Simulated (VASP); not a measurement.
Computed with PBE GGA, VASP's PBE PAW potentials (set 64) (plane waves; VASP).

A VASP calculation is set up with these files.

**POSCAR**
```
AlGa31As32
1.0
 11.5222104212   0.0000000000   0.0000000000
  0.0000000000  11.5222104212   0.0000000000
  0.0000000000   0.0000000000  11.5222104212
Ga As Al
31 32 1
Cartesian
  5.7611052106   0.0000000000   0.0000000000
  8.6416578159   2.8805526053   0.0000000000
  8.6416578159   0.0000000000   2.8805526053
  0.0000000000   0.0000000000   0.0000000000
  2.8805526053   2.8805526053   0.0000000000
  5.7611052106   5.7611052106   0.0000000000
  8.6416578159   8.6416578159   0.0000000000
  2.8805526053   0.0000000000   2.8805526053
  5.7611052106   2.8805526053   2.8805526053
  8.6416578159   5.7611052106   2.8805526053
  5.7611052106   0.0000000000   5.7611052106
  8.6416578159   2.8805526053   5.7611052106
  8.6416578159   0.0000000000   8.6416578159
  0.0000000000   5.7611052106   0.0000000000
  2.8805526053   8.6416578159   0.0000000000
  0.0000000000   2.8805526053   2.8805526053
  2.8805526053   5.7611052106   2.8805526053
  5.7611052106   8.6416578159   2.8805526053
  0.0000000000   0.0000000000   5.7611052106
  2.8805526053   2.8805526053   5.7611052106
  8.6416578159   8.6416578159   5.7611052106
  2.8805526053   0.0000000000   8.6416578159
  5.7611052106   2.8805526053   8.6416578159
  8.6416578159   5.7611052106   8.6416578159
  0.0000000000   8.6416578159   2.8805526053
  0.0000000000   5.7611052106   5.7611052106
  2.8805526053   8.6416578159   5.7611052106
  0.0000000000   2.8805526053   8.6416578159
  2.8805526053   5.7611052106   8.6416578159
  5.7611052106   8.6416578159   8.6416578159
  0.0000000000   8.6416578159   8.6416578159
  7.2013815133   1.4402763027   1.4402763027
 10.0819341186   4.3208289080   1.4402763027
 10.0819341186   1.4402763027   4.3208289080
  1.4402763027   1.4402763027   1.4402763027
  4.3208289080   4.3208289080   1.4402763027
  7.2013815133   7.2013815133   1.4402763027
 10.0819341186  10.0819341186   1.4402763027
  4.3208289080   1.4402763027   4.3208289080
  7.2061401862   4.3684732480   4.3613409998
 10.0819341186   7.2013815133   4.3208289080
  7.2013815133   1.4402763027   7.2013815133
 10.0819341186   4.3208289080   7.2013815133
 10.0819341186   1.4402763027  10.0819341186
  1.4402763027   7.2013815133   1.4402763027
  4.3208289080  10.0819341186   1.4402763027
  1.4402763027   4.3208289080   4.3208289080
  4.3316136969   7.2208425267   4.3249423371
  7.2013815133  10.0819341186   4.3208289080
  1.4402763027   1.4402763027   7.2013815133
  4.3332037619   4.3685884701   7.2182615515
  7.1771157381   7.1596250227   7.2191141951
 10.0819341186  10.0819341186   7.2013815133
  4.3208289080   1.4402763027  10.0819341186
  7.2013815133   4.3208289080  10.0819341186
 10.0819341186   7.2013815133  10.0819341186
  1.4402763027  10.0819341186   4.3208289080
  1.4402763027   7.2013815133   7.2013815133
  4.3208289080  10.0819341186   7.2013815133
  1.4402763027   4.3208289080  10.0819341186
  4.3208289080   7.2013815133  10.0819341186
  7.2013815133  10.0819341186  10.0819341186
  1.4402763027  10.0819341186  10.0819341186
  5.7556897717   5.7330140616   5.8004305148
```

**KPOINTS**
```
Automatic mesh
0
gamma
  1 1 1
```

INCAR:
```
! general
SYSTEM  = AlGa31As32
PREC    = Normal
ENCUT   = 400   ! plane-wave cut-off (eV)
LREAL   = Auto
LASPH   = .True.   ! aspherical one-centre terms
ISYM    = 0
NELECT  = 255.0

! electronic loop
EDIFF   = 1E-5
NELM    = 100   ! most electronic steps
NELMIN  = 4
ALGO    = Fast   ! Davidson, then RMM-DIIS
LMAXMIX = 4   ! l cut-off of mixed one-centre charges

! smearing
ISMEAR  = 0
SIGMA   = 0.05   ! width (eV)

! functional
GGA     = PE   ! PBE

! spin
ISPIN   = 2   ! spin-polarised
MAGMOM  = 64*0.0156
NUPDOWN = 1

! ions
IBRION  = 2
NSW     = 60
ISIF    = 2
EDIFFG  = -0.03   ! ionic stop

! output
LWAVE   = .True.
LCHARG  = .False.
LORBIT  = 10
```

POTCAR, in this order: Ga As Al (PBE.64 set). Program: vasp_gam.

Output

File OSZICAR:
```
       N       E                     dE             d eps       ncg     rms          rms(c)
DAV:   1     0.152773084353E+04    0.15277E+04   -0.92016E+04   640   0.112E+03
DAV:   2    -0.685979609196E+02   -0.15963E+04   -0.15157E+04   808   0.201E+02
DAV:   3    -0.261738751148E+03   -0.19314E+03   -0.18888E+03   760   0.719E+01
DAV:   4    -0.267838991996E+03   -0.61002E+01   -0.60525E+01   736   0.135E+01
DAV:   5    -0.267994257995E+03   -0.15527E+00   -0.15488E+00   808   0.209E+00    0.205E+01
RMM:   6    -0.263375218179E+03    0.46190E+01   -0.70063E+00   640   0.368E+00    0.120E+01
RMM:   7    -0.262675288260E+03    0.69993E+00   -0.10492E+01   640   0.438E+00    0.276E+00
RMM:   8    -0.262594071980E+03    0.81216E-01   -0.17726E+00   640   0.232E+00    0.102E+00
RMM:   9    -0.262557277737E+03    0.36794E-01   -0.11295E-01   647   0.669E-01    0.426E-01
RMM:  10    -0.262557475796E+03   -0.19806E-03   -0.58769E-02   648   0.348E-01    0.231E-01
RMM:  11    -0.262559249714E+03   -0.17739E-02   -0.89404E-03   641   0.200E-01    0.478E-02
RMM:  12    -0.262559452160E+03   -0.20245E-03   -0.10768E-03   645   0.646E-02    0.243E-02
RMM:  13    -0.262559491594E+03   -0.39434E-04   -0.21578E-04   683   0.254E-02    0.171E-02
RMM:  14    -0.262559509090E+03   -0.17495E-04   -0.99277E-05   607   0.188E-02    0.366E-03
RMM:  15    -0.262559512674E+03   -0.35839E-05   -0.23314E-05   413   0.796E-03
   1 F= -.26255951E+03 E0= -.26254015E+03  d E =-.262560E+03  mag=     1.0000
       N       E                     dE             d eps       ncg     rms          rms(c)
DAV:   1    -0.262597610630E+03   -0.38102E-01   -0.14300E+00   720   0.211E+00    0.384E-01
RMM:   2    -0.262605183159E+03   -0.75725E-02   -0.88546E-02   640   0.514E-01    0.128E-01
RMM:   3    -0.262606152812E+03   -0.96965E-03   -0.12643E-02   655   0.204E-01    0.759E-02
RMM:   4    -0.262606219766E+03   -0.66954E-04   -0.23969E-03   654   0.867E-02    0.319E-02
RMM:   5    -0.262606276923E+03   -0.57157E-04   -0.58413E-04   707   0.408E-02    0.196E-02
RMM:   6    -0.262606283836E+03   -0.69127E-05   -0.88239E-05   545   0.175E-02
   2 F= -.26260628E+03 E0= -.26258673E+03  d E =-.467712E-01  mag=     1.0000
       N       E                     dE             d eps       ncg     rms          rms(c)
DAV:   1    -0.262609765977E+03   -0.34891E-02   -0.32857E-01   704   0.101E+00    0.188E-01
RMM:   2    -0.262611509636E+03   -0.17437E-02   -0.20568E-02   640   0.252E-01    0.621E-02
RMM:   3    -0.262611733216E+03   -0.22358E-03   -0.29231E-03   647   0.100E-01    0.354E-02
RMM:   4    -0.262611753694E+03   -0.20477E-04   -0.56504E-04   652   0.428E-02    0.164E-02
RMM:   5    -0.262611766535E+03   -0.12841E-04   -0.13359E-04   612   0.204E-02    0.103E-02
RMM:   6    -0.262611768078E+03   -0.15423E-05   -0.19938E-05   418   0.875E-03
   3 F= -.26261177E+03 E0= -.26259214E+03  d E =-.522554E-01  mag=     1.0000
       N       E                     dE             d eps       ncg     rms          rms(c)
DAV:   1    -0.262613596787E+03   -0.18303E-02   -0.86331E-02   696   0.543E-01    0.105E-01
RMM:   2    -0.262614102598E+03   -0.50581E-03   -0.59483E-03   640   0.137E-01    0.343E-02
RMM:   3    -0.262614174671E+03   -0.72073E-04   -0.88403E-04   649   0.550E-02    0.205E-02
RMM:   4    -0.262614178516E+03   -0.38449E-05   -0.15045E-04   648   0.228E-02    0.950E-03
RMM:   5    -0.262614181379E+03   -0.28634E-05   -0.33800E-05   450   0.108E-02
   4 F= -.26261418E+03 E0= -.26259445E+03  d E =-.241330E-02  mag=     1.0000
       N       E                     dE             d eps       ncg     rms          rms(c)
DAV:   1    -0.262614347181E+03   -0.16867E-03   -0.21592E-02   720   0.271E-01    0.525E-02
RMM:   2    -0.262614478671E+03   -0.13149E-03   -0.15188E-03   640   0.696E-02    0.176E-02
RMM:   3    -0.262614498781E+03   -0.20110E-04   -0.23355E-04   646   0.281E-02    0.109E-02
RMM:   4    -0.262614499987E+03   -0.12060E-05   -0.39050E-05   476   0.117E-02
   5 F= -.26261450E+03 E0= -.26259475E+03  d E =-.273191E-02  mag=     1.0000
       N       E                     dE             d eps       ncg     rms          rms(c)
DAV:   1    -0.262615083829E+03   -0.58505E-03   -0.12920E-02   672   0.213E-01    0.459E-02
RMM:   2    -0.262615155934E+03   -0.72105E-04   -0.83849E-04   640   0.543E-02    0.181E-02
RMM:   3    -0.262615166625E+03   -0.10692E-04   -0.14142E-04   660   0.221E-02    0.102E-02
RMM:   4    -0.262615166695E+03   -0.69591E-07   -0.17966E-05   398   0.887E-03
   6 F= -.26261517E+03 E0= -.26259542E+03  d E =-.666708E-03  mag=     1.0000
       N       E                     dE             d eps       ncg     rms          rms(c)
DAV:   1    -0.262615346630E+03   -0.18001E-03   -0.15384E-02   704   0.236E-01    0.506E-02
RMM:   2    -0.262615435256E+03   -0.88625E-04   -0.10316E-03   641   0.601E-02    0.201E-02
RMM:   3    -0.262615449100E+03   -0.13844E-04   -0.17622E-04   678   0.246E-02    0.115E-02
RMM:   4    -0.262615449398E+03   -0.29789E-06   -0.22732E-05   412   0.990E-03
   7 F= -.26261545E+03 E0= -.26259575E+03  d E =-.949411E-03  mag=     1.0000
```

### OUTCAR
```
------------------------ aborting loop because EDIFF is reached ----------------------------------------
  FORCE on cell =-STRESS in cart. coord.  units (eV):
  Direction    XX          YY          ZZ          XY          YZ          ZX
  --------------------------------------------------------------------------------------
  Total       -6.4132578     -6.4139019     -6.4198058      0.2509086      0.0088908      0.1057218
  in kB       -6.7171009     -6.7177755     -6.7239592      0.2627960      0.0093120      0.1107306
  external PRESSURE =      -6.7196119 kB  Pullay stress =       0.0000000 kB
  volume of cell :     1529.70
      direct lattice vectors                 reciprocal lattice vectors
    11.522210421  0.000000000  0.000000000     0.086788903  0.000000000  0.000000000
     0.000000000 11.522210421  0.000000000     0.000000000  0.086788903  0.000000000
     0.000000000  0.000000000 11.522210421     0.000000000  0.000000000  0.086788903
  FREE ENERGIE OF THE ION-ELECTRON SYSTEM (eV)
  ---------------------------------------------------
  free  energy   TOTEN  =      -262.6154493982 eV

  energy  without entropy=     -262.5760453550  energy(sigma->0) =     -262.59574738

 total charge

# of ion       s       p       d       tot
------------------------------------------
    1        1.060   1.132   0.124   2.316
    2        1.059   1.133   0.124   2.315
    3        1.059   1.132   0.124   2.315
    4        1.059   1.133   0.124   2.316
    5        1.059   1.132   0.124   2.315
    6        1.059   1.133   0.124   2.316
    7        1.059   1.133   0.124   2.316
    8        1.059   1.132   0.124   2.314
    9        1.058   1.132   0.124   2.314
   10        1.058   1.131   0.124   2.314
   11        1.059   1.132   0.124   2.315
   12        1.058   1.132   0.124   2.314
   13        1.059   1.133   0.124   2.315
   14        1.060   1.133   0.125   2.318
   15        1.059   1.133   0.124   2.316
   16        1.059   1.132   0.124   2.315
   17        1.058   1.132   0.124   2.314
   18        1.058   1.132   0.124   2.314
   19        1.060   1.131   0.124   2.316
   20        1.058   1.131   0.124   2.313
   21        1.058   1.132   0.124   2.314
   22        1.059   1.133   0.124   2.316
   23        1.058   1.132   0.124   2.314
   24        1.058   1.132   0.124   2.314
   25        1.059   1.132   0.124   2.315
   26        1.059   1.133   0.124   2.316
   27        1.058   1.132   0.124   2.315
   28        1.059   1.133   0.124   2.316
   29        1.058   1.132   0.124   2.314
   30        1.058   1.132   0.124   2.314
   31        1.059   1.133   0.124   2.316
   32        1.199   1.584   0.024   2.807
   33        1.199   1.584   0.024   2.807
   34        1.199   1.584   0.024   2.806
   35        1.199   1.584   0.024   2.807
   36        1.199   1.584   0.024   2.806
   37        1.199   1.584   0.024   2.806
   38        1.199   1.584   0.024   2.807
   39        1.199   1.584   0.024   2.806
   40        1.194   1.607   0.023   2.824
   41        1.199   1.584   0.024   2.806
   42        1.199   1.584   0.024   2.806
   43        1.199   1.584   0.024   2.807
   44        1.199   1.584   0.024   2.807
   45        1.199   1.584   0.024   2.807
   46        1.199   1.584   0.024   2.807
   47        1.199   1.584   0.024   2.806
   48        1.194   1.607   0.023   2.824
   49        1.199   1.584   0.024   2.806
   50        1.199   1.584   0.024   2.807
   51        1.194   1.606   0.023   2.823
   52        1.194   1.607   0.023   2.824
   53        1.199   1.584   0.024   2.807
   54        1.199   1.584   0.024   2.807
   55        1.199   1.584   0.024   2.807
   56        1.199   1.584   0.024   2.807
   57        1.199   1.584   0.024   2.807
   58        1.199   1.584   0.024   2.806
   59        1.199   1.584   0.024   2.806
   60        1.199   1.584   0.024   2.807
   61        1.199   1.584   0.024   2.807
   62        1.199   1.584   0.024   2.807
   63        1.199   1.584   0.024   2.807
   64        0.394   0.361   0.000   0.755
--------------------------------------------------
tot         71.560  86.234   4.604 162.398

 magnetization (x)

# of ion       s       p       d       tot
------------------------------------------
    1       -0.001   0.002   0.002   0.004
    2       -0.001   0.003   0.002   0.005
    3       -0.001   0.003   0.002   0.005
    4       -0.001   0.003   0.002   0.005
    5       -0.001   0.003   0.002   0.005
    6       -0.001   0.003   0.002   0.005
    7       -0.001   0.003   0.002   0.005
    8       -0.001   0.003   0.002   0.005
    9       -0.001   0.003   0.002   0.004
   10       -0.001   0.003   0.002   0.004
   11       -0.001   0.003   0.002   0.005
   12       -0.001   0.003   0.002   0.004
   13       -0.001   0.003   0.002   0.005
   14       -0.001   0.002   0.002   0.004
   15       -0.001   0.003   0.002   0.005
   16       -0.001   0.003   0.002   0.005
   17       -0.001   0.003   0.002   0.004
...
```
(Selected blocks of OUTCAR.)

**CONTCAR**
```
AlGa31As32
   1.00000000000000
    11.5222104212000005    0.0000000000000000    0.0000000000000000
     0.0000000000000000   11.5222104212000005    0.0000000000000000
     0.0000000000000000    0.0000000000000000   11.5222104212000005
  Ga              As              Al
    31    32     1
Direct
     0.5000249148765765    0.0001372115851637    0.0001706448480214
     0.7500075460516126    0.2498471092015790    0.0003053410519469
     0.7499765369535627    0.0000251140934222    0.2500720724924670
     0.9999809324238632    0.9999860989917052    0.0000154448465570
     0.2501611650883275    0.2500671985442471    0.0001746229962336
     0.4999194595828323    0.4999080108556432    0.0001829826020391
     0.7499829250446020    0.7500289286205966    0.9999967456457025
     0.2501411870688669    0.0001884953708120    0.2501550688056118
     0.5006265616959987    0.2507009533898235    0.2507473589465499
     0.7499994747520117    0.5001255520702831    0.2503009872193860
     0.4999357600057919    0.0000615024103805    0.4999479444903205
     0.7499005978250801    0.2502349836533265    0.4999808812951067
     0.7499907576876149    0.9999832208281985    0.7499598251738145
     0.9999374175001157    0.5000222224842980    0.0002469679156295
     0.2498795212864057    0.7501120690501660    0.0002813724975591
     0.0000485546949741    0.2501095695374892    0.2501061376445803
     0.2504320365218366    0.5005157131694147    0.2504332492205045
     0.4999705833767929    0.7500412049848847    0.2501857265248134
     0.9998911518565786    0.0000086787778558    0.5000783626126878
     0.2503291578021316    0.2504209592637573    0.5005578746230309
     0.7494368709002082    0.7494241429643150    0.5006711928460481
     0.2499886431868885    0.0000565572434059    0.7499978642352317
     0.4999030823646717    0.2500690460597197    0.7501225468346140
     0.7502384708153602    0.4997813743770499    0.7504295420226733
     0.0000431986711169    0.7500570813012380    0.2500522060007433
     0.0000357010518743    0.4999534874860065    0.4999224645284073
     0.2501518919101833    0.7500351483149816    0.4998403498545761
     0.0001438294416687    0.2499106109815318    0.7500022091775164
     0.2494218663541646    0.5005156444761452    0.7506816157925086
     0.5000884543748507    0.7500202198116130    0.7501746383644791
     0.9998738967889583    0.7501488235582180    0.7499576841665380
     0.6248128394117296    0.1251651327573753    0.1252845260240149
     0.8749378444229831    0.3750595119381825    0.1250910872206193
     0.8749616508387681    0.1250656905891471    0.3750806103301371
     0.1249977080533524    0.1249919709246205    0.1249756370370543
     0.3751366373693713    0.3749858139531110    0.1253186430779195
     0.6249939910998400    0.6249902969410610    0.1249838700864047
     0.8749806181202653    0.8749814523316600    0.1249702093738275
     0.3751011758615745    0.1253652198298241    0.3750497481538671
     0.6246293838702435    0.3760410882154677    0.3759936385681778
     0.8749049814169124    0.6251295904338263    0.3752005166438793
     0.6249798789848799    0.1250635372090080    0.6250016110737823
     0.8750990900675748    0.3749156487197104    0.6250232438646832
     0.8750082371400453    0.1249781963812497    0.8749716856716017
     0.1250454321860789    0.6248611803666803    0.1251082620002133
     0.3750528918336971    0.8750560936521112    0.1250412338252358
     0.1252427882359306    0.3750191871455171    0.3750274410674341
     0.3755439367104433    0.6248359814122377    0.3755344163432179
     0.6251177657126520    0.8748315504884498    0.3751613319733258
     0.1250772485831748    0.1250293935244582    0.6248879876758823
     0.3751037784075424    0.3757557966264878    0.6253067499902129
     0.6244997690706572    0.6242424395956230    0.6251928849959080
     0.8747962984817849    0.8748694579876667    0.6248337353879890
     0.3750502443429066    0.1249884463625698    0.8749992182024613
     0.6249739513059809    0.3748525030739912    0.8751422876039074
     0.8751147420887051    0.6249218851418419    0.8750821815209163
     0.1250147231565962    0.8750784308722782    0.3750596454587321
     0.1248871450563003    0.6251503052213088    0.6249018865165994
     0.3750074665845958    0.8749503015479574    0.6250352981404694
     0.1248364160126052    0.3749618417878022    0.8752107062802515
     0.3750121943500317    0.6251201240009608    0.8752218938018839
     0.6249132443977160    0.8750781508820489    0.8750472346051014
     0.1249934516788301    0.8749896091734791    0.8749635604143412
     0.4995573271907194    0.5000842374550126    0.5008350917940544
```

The cell is charged, with a uniform compensating background. The supercell is sampled at Γ alone, which is coarse: total energies, pressure and levels can be off, energies of defects by several tenths of an eV.

The cell is a supercell with a defect, built from GaAs (zinc blende): Al_Ga, charge +1. Al has as many valence electrons as the Ga it replaces, and the missing electron leaves a hole in the host's valence band, spread over all the As atoms, not a charge state bound at the defect.
